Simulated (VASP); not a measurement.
# Ca2Ti3O8 (C2/m) in VASP: single point with PBEsol

Aim: the single point of Ca2Ti3O8 with PBEsol.

Program: VASP 6.6.1. These are calculated values, not measurements. Logs are shortened: lines on timing, memory, paths and dates and some standing lists are left out, and cuts for length are marked.

### Step 1. The cell of the first run

It takes space group C2/m (No. 12, monoclinic). The conventional cell has a = 11.080 Å, b = 5.886 Å, c = 4.972 Å, α = 90.00°, β = 109.73°, γ = 90.00°. Within 2.5 Å of Ti (site symmetry 2) lie 6 O at 1.87 to 2.02 Å. Within 2.5 Å of Ti (site symmetry 2/m) lie 6 O at 1.91 to 1.92 Å. O (site symmetry m) has 2 Ti at 1.87 Å and 1 Ca at 2.30 Å and 1 O at 2.45 Å within 2.5 Å. O (site symmetry 1) has 2 Ti at 1.90 to 1.91 Å and 2 Ca at 2.27 to 2.43 Å and 7 O at 2.55 to 2.87 Å within 2.9 Å. Within 3.0 Å of O (site symmetry m) lie 3 Ti at 1.92 to 2.02 Å and 1 Ca at 2.38 Å and 9 O at 2.55 to 2.96 Å. Within 3.0 Å of Ca (site symmetry m) lie 6 O at 2.27 to 2.43 Å.

### Step 2. Single point, PBEsol

INCAR reads:

```
SYSTEM = Ca2Ti3O8
ALGO = Normal ; EDIFF = 1E-6
ENCUT = 520 ; GGA = PS
ISIF = 2 ; ISMEAR = -1
LASPH = .True. ; LCHARG = .False.
LREAL = .False. ; LWAVE = .False.
NBANDS = 64 ; NELM = 80
PREC = Accurate ; SIGMA = 0.0222
```

KPOINTS reads:

```
k-points
0
Gamma
  5 5 5
  0 0 0
```

POSCAR reads:

```
Ca2Ti3O8
1.0
    0.0000000000      5.8862081100      0.0000000000
    5.5401376000     -2.9431040600      0.0000000000
    1.6783997100      0.0000000000     -4.6798627600
Ti O Ca
3 8 2
Direct
    0.2591400000      0.0000000000      0.0000000000
    0.7408600000      0.0000000000      0.0000000000
    0.0000000000      0.0000000000      0.5000000000
    0.6038500000      0.2077000000      0.0374200000
    0.3961500000      0.7923000000      0.9625800000
    0.3221700000      0.2011800000      0.6082900000
    0.1209900000      0.7988200000      0.3917100000
    0.6778300000      0.7988200000      0.3917100000
    0.8790100000      0.2011800000      0.6082900000
    0.0972600000      0.1945200000      0.0979800000
    0.9027400000      0.8054800000      0.9020200000
    0.7244200000      0.4488400000      0.3340700000
    0.2755800000      0.5511600000      0.6659300000
```

Potentials or basis: VASP PAW PBE potentials, release 64 (Ti_sv, O, Ca_sv).

The run is started by

```console
$ cat potpaw_PBE.64/Ti_sv/POTCAR potpaw_PBE.64/O/POTCAR potpaw_PBE.64/Ca_sv/POTCAR > POTCAR
$ mpirun -np 1 vasp_std > vasp.out
```

OUTCAR:

```text
SYSTEM = Ca2Ti3O8
   EDIFF = 1E-6
   ENCUT = 520
   GGA = PS
   ISIF = 2
   ISMEAR = -1
   LASPH = .True.
   LREAL = .False.
   NELM = 80
   PREC = Accurate

 ion  position               nearest neighbor table
   1  0.259  0.000  0.000-   4 1.87   5 1.87   7 1.90   6 1.90  11 2.02  10 2.02   2 2.84   3 2.92
                             3 2.92
   2  0.741  0.000  0.000-   5 1.87   4 1.87   9 1.90   8 1.90  10 2.02  11 2.02   1 2.84   3 2.92
                             3 2.92
   3  0.000  0.000  0.500-   6 1.91   8 1.91   7 1.91   9 1.91  10 1.92  11 1.92   1 2.92   2 2.92
                             1 2.92   2 2.92
   4  0.604  0.208  0.037-   1 1.87   2 1.87  12 2.30
   5  0.396  0.792  0.963-   2 1.87   1 1.87  13 2.30
   6  0.322  0.201  0.608-   1 1.90   3 1.91  12 2.27  13 2.43
   7  0.121  0.799  0.392-   1 1.90   3 1.91  13 2.27  12 2.43
   8  0.678  0.799  0.392-   2 1.90   3 1.91  13 2.27  12 2.43
   9  0.879  0.201  0.608-   2 1.90   3 1.91  12 2.27  13 2.43
  10  0.097  0.195  0.098-   3 1.92   2 2.02   1 2.02  13 2.38
  11  0.903  0.805  0.902-   3 1.92   1 2.02   2 2.02  12 2.38
  12  0.724  0.449  0.334-   6 2.27   9 2.27   4 2.30  11 2.38   7 2.43   8 2.43
  13  0.276  0.551  0.666-   8 2.27   7 2.27   5 2.30  10 2.38   9 2.43   6 2.43

  LATTYP: Found a base centered monoclinic cell.
 ALAT       =    11.0802752000
 B/A-ratio  =     0.5312330248
 C/A-ratio  =     0.4487013290
 COS(beta)  =    -0.3375883826

  Lattice vectors:

 A1 = (  -5.5401376000,  -2.9431040500,   0.0000000000)
 A2 = (  -5.5401376000,   2.9431040600,   0.0000000000)
 A3 = (   1.6783997100,   0.0000000000,  -4.6798627600)

Analysis of symmetry for initial positions (statically):
=====================================================================
 Subroutine PRICEL returns:
 Original cell was already a primitive cell.

 Routine SETGRP: Setting up the symmetry group for a
 base centered monoclinic supercell.

 Subroutine GETGRP returns: Found  4 space group operations
 (whereof  4 operations were pure point group operations)
 out of a pool of  4 trial point group operations.

The static configuration has the point symmetry C_2h.

Analysis of symmetry for dynamics (positions and initial velocities):
=====================================================================
 Subroutine PRICEL returns:
 Original cell was already a primitive cell.

 Routine SETGRP: Setting up the symmetry group for a
 base centered monoclinic supercell.

 Subroutine GETGRP returns: Found  4 space group operations
 (whereof  4 operations were pure point group operations)
 out of a pool of  4 trial point group operations.

The dynamic configuration has the point symmetry C_2h.

 Subroutine INISYM returns: Found  4 space group operations
 (whereof  4 operations are pure point group operations),
 and found     1 'primitive' translations

----------------------------------------------------------------------------------------

                                     Primitive cell

  volume of cell :     152.6122

  direct lattice vectors                    reciprocal lattice vectors
     0.000000000  5.886208110  0.000000000     0.090250466  0.169888659  0.032367692
     5.540137600 -2.943104060  0.000000000     0.180500932  0.000000000  0.064735384
     1.678399710  0.000000000 -4.679862760     0.000000000  0.000000000 -0.213681480

  length of vectors
     5.886208110  6.273355253  4.971734208     0.195076832  0.191758328  0.213681480

  position of ions in fractional coordinates (direct lattice)
     0.259140000  0.000000000  0.000000000
     0.740860000  0.000000000  0.000000000
     0.000000000  1.000000000  0.500000000
     0.603850000  0.207700000  0.037420000
     0.396150000  0.792300000  0.962580000
     0.322170000  0.201180000  0.608290000
     0.120990000  0.798820000  0.391710000
     0.677830000  0.798820000  0.391710000
     0.879010000  0.201180000  0.608290000
     0.097260000  0.194520000  0.097980000
     0.902740000  0.805480000  0.902020000
     0.724420000  0.448840000  0.334070000
     0.275580000  0.551160000  0.665930000

  ion indices of the primitive-cell ions
   primitive index   ion index
                 1           1
                 2           2
                 3           3
                 4           4
                 5           5
                 6           6
                 7           7
                 8           8
                 9           9
                10          10
                11          11
                12          12
                13          13

----------------------------------------------------------------------------------------

 KPOINTS: k-points

Automatic generation of k-mesh.
 Grid dimensions read from file:
 generate k-points for:    5    5    5

 Generating k-lattice:

  Cartesian coordinates                     Fractional coordinates (reciprocal lattice)
     0.018050093  0.033977732  0.006473538     0.200000000  0.000000000  0.000000000
     0.036100186  0.000000000  0.012947077     0.000000000  0.200000000  0.000000000
     0.000000000  0.000000000 -0.042736296     0.000000000  0.000000000  0.200000000

  Length of vectors
     0.039015366  0.038351666  0.042736296

  Shift w.r.t. Gamma in fractional coordinates (k-lattice)
     0.000000000  0.000000000  0.000000000

 Subroutine IBZKPT returns following result:
 ===========================================

 Found     39 irreducible k-points:

 Following reciprocal coordinates:
            Coordinates               Weight
  0.000000  0.000000  0.000000      1.000000
  0.200000 -0.000000  0.000000      4.000000
  0.400000  0.000000  0.000000      4.000000
  0.000000  0.200000  0.000000      2.000000
  0.200000  0.200000 -0.000000      4.000000
  0.400000  0.200000  0.000000      4.000000
[... 16 lines left out ...]
  0.200000 -0.400000  0.200000      4.000000
  0.000000 -0.200000  0.200000      2.000000
 [... further k-points ...]
   k-points           NKPTS =     39   k-points in BZ     NKDIM =     39   number of bands    NBANDS=     64
   number of dos      NEDOS =    301   number of ions     NIONS =     13
   total plane-waves  NPLWV =  92160
   dimension x,y,z NGX =    48 NGY =   48 NGZ =   40
   dimension x,y,z NGXF=    96 NGYF=   96 NGZF=   80
   ions per type =               3   8   2
   NGX,Y,Z   is equivalent  to a cutoff of  13.56, 12.72, 13.38 a.u.
   NGXF,Y,Z  is equivalent  to a cutoff of  27.11, 25.44, 26.75 a.u.
 SYSTEM =  Ca2Ti3O8
   PREC   = accura    normal or accurate (medium, high low for compatibility)
   ISTART =      0    job   : 0-new  1-cont  2-samecut
   ICHARG =      2    charge: 1-file 2-atom 10-const
   ISPIN  =      1    spin polarized calculation?
   LNONCOLLINEAR =      F non collinear calculations
   LSORBIT =      F    spin-orbit coupling
   LASPH  =      T    aspherical Exc in radial PAW
   ENCUT  =  520.0 eV  38.22 Ry    6.18 a.u.  10.94 11.66  9.24*2*pi/ulx,y,z
   NELM   =     80;   NELMIN=  2; NELMDL= -5     # of ELM steps
   EDIFF  = 0.1E-05   stopping-criterion for ELM
   LREAL  =      F    real-space projection
   EDIFFG = 0.1E-04   stopping-criterion for IOM
   NSW    =      0    number of steps for IOM
   IBRION =     -1    ionic relax: 0-MD 1-quasi-New 2-CG
   NFREE  =      0    steps in history (QN), initial steepest desc. (CG)
   ISIF   =      2    stress and relaxation
   ISYM   =      2    0-nonsym 1-usesym 2-fastsym
   POTIM  = 0.5000    time-step for ionic-motion
   TEBEG  =    0.0;   TEEND  =   0.0 temperature during run
   PSTRESS=    0.0 pullay stress
   NELECT =     104.0000    total number of electrons
   NUPDOWN=      -1.0000    fix difference up-down
   EMIN   =  10.00;   EMAX   =-10.00  energy-range for DOS
   EFERMI =   0.00;   METHOD = LEGACY
   ISMEAR =    -1;   SIGMA  =   0.02  broadening in eV -4-tet -1-fermi 0-gaus
   EFERMI_NEDOS =   21; number of points for ismear=-14 and -15
   IALGO  =     38    algorithm
   IMIX   =      4    mixing-type and parameters
     AMIX     =   0.40;   BMIX     =  1.00
     AMIX_MAG =   1.60;   BMIX_MAG =  1.00
  volume/ion in A,a.u.               =      11.74        79.22
  Fermi-wavevector in a.u.,A,eV,Ry     =   1.440642  2.722419 28.238218  2.075450
  Thomas-Fermi vector in A             =   2.559364
   LORBIT       =      0    0 simple, 1 ext, 2 COOP (PROOUT), +10 PAW based schemes
   GGA     = PS    functional components
   LHFCALC =     F    Hartree Fock is set to
   AEXX    =    0.0000 exact exchange contribution
   IVDW    =     0    specifies the selected vdW correction
   LEPSILON=     F    determine dielectric tensor
   LRPA    =     F    only Hartree local field effects (RPA)
 non-spin polarized calculation
  energy-cutoff  :      520.00
  volume of cell :      152.61
 maximum number of plane-waves:      4139
 NGX is ok and might be reduce to    48
   NGX = 21   NGY = 23   NGZ = 19

 number of electron     104.0000000 magnetization

 Free energy of the ion-electron system (eV)
  ---------------------------------------------------
  ext. energy  EPLUGINS =         0.00000000
  ---------------------------------------------------
  free energy    TOTEN  =      -112.29016448 eV

  energy without entropy =     -112.29016448  energy(sigma->0) =     -112.29016448

 E-fermi :   3.8575     XC(G=0): -11.0041

 val. band max:        3.2285713964   @ k =  -0.4000   0.2000   0.4000
 cond. band min:       6.2656627342   @ k =  -0.2000   0.0000   0.4000
 fundamental gap:      3.0370913379
 Fermi energy:         3.8575147033

 k-point     1 :       0.0000    0.0000    0.0000
  band No.  band energies     occupation
      1     -52.3845      2.00000
      2     -52.3147      2.00000
      3     -52.2992      2.00000
      4     -34.0550      2.00000
      5     -34.0273      2.00000
      6     -29.1177      2.00000
[... 1597 lines left out ...]
     63       9.8405      0.00000
     64       9.9605      0.00000

 [... further k-points ...]

------------------------ aborting loop because EDIFF is reached ----------------------------------------

  FORCE on cell =-STRESS in cart. coord.  units (eV):
  Direction    XX          YY          ZZ          XY          YZ          ZX
  --------------------------------------------------------------------------------------
  -------------------------------------------------------------------------------------
  Total        6.8692943     10.4625654     10.2442527     -0.0000000     -0.0000000     -1.1641661
  in kB       72.1162979    109.8397381    107.5478133     -0.0000001     -0.0000000    -12.2218308
  external PRESSURE =      96.5012831 kB  Pullay stress =       0.0000000 kB

 VOLUME and BASIS-vectors are now :
 -----------------------------------------------------------------------------
  energy-cutoff  :      520.00
  volume of cell :      152.61
      direct lattice vectors                 reciprocal lattice vectors
     0.000000000  5.886208110  0.000000000     0.090250466  0.169888659  0.032367692
     5.540137600 -2.943104060  0.000000000     0.180500932  0.000000000  0.064735384
     1.678399710  0.000000000 -4.679862760     0.000000000  0.000000000 -0.213681480

 POSITION                                       TOTAL-FORCE (eV/Angst)
 -----------------------------------------------------------------------------------
      0.00000      1.52535      0.00000         0.000000      1.005707     -0.000000
      0.00000      4.36086      0.00000         0.000000     -1.005707     -0.000000
      0.83920      0.00000     -2.33993         0.000000      0.000000     -0.000000
      1.21349      2.94310     -0.17512         1.146735     -0.000000     -0.339272
      6.00505     -0.00000     -4.50474        -1.146735      0.000000      0.339272
      2.13552      1.30427     -2.84671         0.826661      0.350581      0.550033
      5.08302     -1.63884     -1.83315        -0.826661      0.350581     -0.550033
      5.08302      1.63884     -1.83315        -0.826661     -0.350581     -0.550033
      2.13552      4.58194     -2.84671         0.826661     -0.350581      0.550033
      1.24212     -0.00000     -0.45853         0.843097     -0.000000      0.556978
      5.97642      2.94310     -4.22133        -0.843097      0.000000     -0.556978
      3.04734      2.94310     -1.56340         0.019516     -0.000000      0.013961
      4.17120     -0.00000     -3.11646        -0.019516      0.000000     -0.013961
 -----------------------------------------------------------------------------------
    total drift:                               -0.000000     -0.000000      0.000000

  FREE ENERGIE OF THE ION-ELECTRON SYSTEM (eV)
  ---------------------------------------------------
  free  energy   TOTEN  =      -112.2901644836 eV

  energy  without entropy=     -112.2901644836  energy(sigma->0) =     -112.29016448
```

Wall time 12 min (1 thread of Oxide Virtual Turin-like, shared host); peak memory 0.45 GiB.

What came out:

| Property | Result |
| --- | --- |
| Free energy | -112.2902 eV |
| Pressure | 9.7 GPa |
| Largest force | 1.196 eV/Å |
| Band gap on the k mesh | 3.04 eV (least direct gap 3.24 eV) |

Forces in eV/Å, atoms in the order of the input:
```
Ti   0.000  1.006  0.000
Ti   0.000 -1.006  0.000
Ti   0.000  0.000  0.000
O    1.147  0.000 -0.339
O   -1.147  0.000  0.339
O    0.827  0.351  0.550
O   -0.827  0.351 -0.550
O   -0.827 -0.351 -0.550
O    0.827 -0.351  0.550
O    0.843  0.000  0.557
O   -0.843  0.000 -0.557
Ca   0.020  0.000  0.014
Ca  -0.020  0.000 -0.014
```

Stress tensor (GPa, compression positive):
```
 7.21  0.00 -1.22
 0.00 10.98  0.00
-1.22  0.00 10.75
```

Levels at points of the mesh, in eV from the valence-band top:
| k point | band 50 | band 51 | band 52 | band 53 | band 54 | band 55 |
| --- | --- | --- | --- | --- | --- | --- |
| (0.00, 0.00, 0.00) | -0.43 | -0.25 | -0.21 | 3.04 | 3.84 | 3.84 |

Caveat: the cell stands under pressure; the PAW data sets were made with another functional, which shifts forces and pressure a little; an odd mesh through Γ misses points on the zone boundary, where band edges can lie.
